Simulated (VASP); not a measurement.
Output of a VASP run:

OSZICAR:
```
...
DAV:  11    -0.131098890474E+01    0.15295E-04   -0.45588E-06  3066   0.319E-02    0.160E-01
DAV:  12    -0.131097448718E+01    0.14418E-04   -0.40067E-06  3052   0.295E-02    0.154E-01
DAV:  13    -0.131096090440E+01    0.13583E-04   -0.35219E-06  2954   0.274E-02    0.148E-01
DAV:  14    -0.131094811458E+01    0.12790E-04   -0.30947E-06  2737   0.255E-02    0.142E-01
DAV:  15    -0.131093607482E+01    0.12040E-04   -0.27178E-06  2093   0.238E-02    0.136E-01
DAV:  16    -0.131092474923E+01    0.11326E-04   -0.25375E-06  2079   0.224E-02    0.130E-01
DAV:  17    -0.131091411231E+01    0.10637E-04   -0.21708E-06  1708   0.207E-02    0.125E-01
DAV:  18    -0.131090412789E+01    0.99844E-05   -0.19661E-06  1631   0.194E-02    0.120E-01
DAV:  19    -0.131089477080E+01    0.93571E-05   -0.17277E-06  1582   0.180E-02    0.115E-01
DAV:  20    -0.131088600630E+01    0.87645E-05   -0.15251E-06  1554   0.168E-02    0.110E-01
DAV:  21    -0.131087780364E+01    0.82027E-05   -0.13531E-06  1533   0.158E-02    0.106E-01
DAV:  22    -0.131087013237E+01    0.76713E-05   -0.11966E-06  1512   0.148E-02    0.102E-01
DAV:  23    -0.131086296324E+01    0.71691E-05   -0.10646E-06  1512   0.139E-02    0.974E-02
DAV:  24    -0.131085626831E+01    0.66949E-05   -0.94828E-07  1540   0.131E-02    0.934E-02
DAV:  25    -0.131085002029E+01    0.62480E-05   -0.84376E-07  1512   0.124E-02    0.896E-02
DAV:  26    -0.131084419362E+01    0.58267E-05   -0.75448E-07  1512   0.117E-02    0.859E-02
DAV:  27    -0.131083876399E+01    0.54296E-05   -0.67620E-07  1526   0.111E-02    0.824E-02
DAV:  28    -0.131083370805E+01    0.50559E-05   -0.60657E-07  1540   0.105E-02    0.790E-02
DAV:  29    -0.131082900316E+01    0.47049E-05   -0.54367E-07  1512   0.997E-03    0.758E-02
DAV:  30    -0.131082462820E+01    0.43750E-05   -0.48896E-07  1512   0.947E-03    0.727E-02
DAV:  31    -0.131082056280E+01    0.40654E-05   -0.44002E-07  1512   0.900E-03    0.697E-02
DAV:  32    -0.131081678752E+01    0.37753E-05   -0.39619E-07  1512   0.856E-03    0.668E-02
DAV:  33    -0.131081328379E+01    0.35037E-05   -0.35729E-07  1512   0.814E-03    0.641E-02
DAV:  34    -0.131081003409E+01    0.32497E-05   -0.32222E-07  1512   0.774E-03    0.615E-02
DAV:  35    -0.131080702170E+01    0.30124E-05   -0.29115E-07  1512   0.737E-03    0.589E-02
DAV:  36    -0.131080423087E+01    0.27908E-05   -0.26332E-07  1519   0.701E-03    0.565E-02
DAV:  37    -0.131080164671E+01    0.25842E-05   -0.23788E-07  1512   0.667E-03    0.542E-02
DAV:  38    -0.131079925506E+01    0.23916E-05   -0.21548E-07  1512   0.636E-03    0.519E-02
DAV:  39    -0.131079704283E+01    0.22122E-05   -0.19525E-07  1512   0.607E-03    0.498E-02
DAV:  40    -0.131079499742E+01    0.20454E-05   -0.17685E-07  1512   0.578E-03    0.478E-02
DAV:  41    -0.131079310720E+01    0.18902E-05   -0.16048E-07  1512   0.552E-03    0.458E-02
DAV:  42    -0.131079136114E+01    0.17461E-05   -0.14571E-07  1519   0.526E-03    0.439E-02
DAV:  43    -0.131078974889E+01    0.16122E-05   -0.13222E-07  1512   0.501E-03    0.421E-02
DAV:  44    -0.131078826086E+01    0.14880E-05   -0.12026E-07  1512   0.479E-03    0.403E-02
DAV:  45    -0.131078688800E+01    0.13729E-05   -0.10931E-07  1512   0.457E-03    0.387E-02
DAV:  46    -0.131078562185E+01    0.12661E-05   -0.99455E-08  1512   0.437E-03    0.371E-02
DAV:  47    -0.131078445459E+01    0.11673E-05   -0.90463E-08  1512   0.417E-03    0.356E-02
DAV:  48    -0.131078337886E+01    0.10757E-05   -0.82422E-08  1512   0.399E-03    0.341E-02
DAV:  49    -0.131078238780E+01    0.99106E-06   -0.75045E-08  1512   0.381E-03
   1 F= -.13107824E+01 E0= -.13108558E+01  d E =0.220209E-03
```

OUTCAR:
```
------------------------ aborting loop because EDIFF is reached ----------------------------------------
  FORCE on cell =-STRESS in cart. coord.  units (eV):
  Direction    XX          YY          ZZ          XY          YZ          ZX
  --------------------------------------------------------------------------------------
  Total       -0.1133471     -0.1355926     -0.1065637      0.0000000      0.0000000     -0.0000000
  in kB       -4.6414388     -5.5523661     -4.3636637      0.0000000      0.0000000     -0.0000000
  external PRESSURE =      -4.8524895 kB  Pullay stress =       0.0000000 kB
  volume of cell :       39.13
      direct lattice vectors                 reciprocal lattice vectors
    -2.144652000  2.169300000  2.102481000     0.000000000  0.230489098  0.237814278
     2.144652000 -2.169300000  2.102481000     0.233138057  0.000000000  0.237814278
     2.144652000  2.169300000 -2.102481000     0.233138057  0.230489098  0.000000000
 POSITION                                       TOTAL-FORCE (eV/Angst)
 -----------------------------------------------------------------------------------
      0.00000      0.00000      0.00000        -0.000000      0.000000      0.000000
 -----------------------------------------------------------------------------------
    total drift:                               -0.000000      0.000000      0.000000
  FREE ENERGIE OF THE ION-ELECTRON SYSTEM (eV)
  ---------------------------------------------------
  free  energy   TOTEN  =        -1.3107823878 eV

  energy  without entropy=       -1.3110025963  energy(sigma->0) =       -1.31085579
```
(Selected blocks of OUTCAR.)

### POSCAR
```
Na
1
   -2.1446520000     2.1693000000     2.1024810000
    2.1446520000    -2.1693000000     2.1024810000
    2.1446520000     2.1693000000    -2.1024810000
Na
1
Direct
  0.0000000000   0.0000000000   0.0000000000
```

Problem. Write an INCAR and KPOINTS that could have produced this output.

Solution. This is not unique; one that fits is the input of the run itself, PBE GGA, plane waves, VASP's PBE PAW potentials (set 64).

KPOINTS:
```
Regular mesh
0
Gamma
 11 11 11
0 0 0
```

### INCAR
```
! general
SYSTEM = Na
PREC   = Accurate
ENCUT  = 400
LREAL  = .False.
LASPH  = .True.

! electronic loop
EDIFF  = 1E-6
NELM   = 100
ALGO   = Normal
IMIX   = 1
AMIX   = 0.05
BMIX   = 1.0

! smearing
ISMEAR = 1
SIGMA  = 0.1

! functional
GGA    = PE

! ions
ISIF   = 2

! output
LWAVE  = .False.
LCHARG = .False.
```

POTCAR, in this order: Na_pv (PBE.64 set). Program: vasp_std.

The compound is Na in the bcc structure. The cell was not relaxed at this level, and the lattice is strained from cubic to body-centred orthorhombic (Immm). The run is one of a series of settings (AMIX = 0.05, BMIX = 1.0, IMIX = 1 against the base run), some of them coarse on purpose.
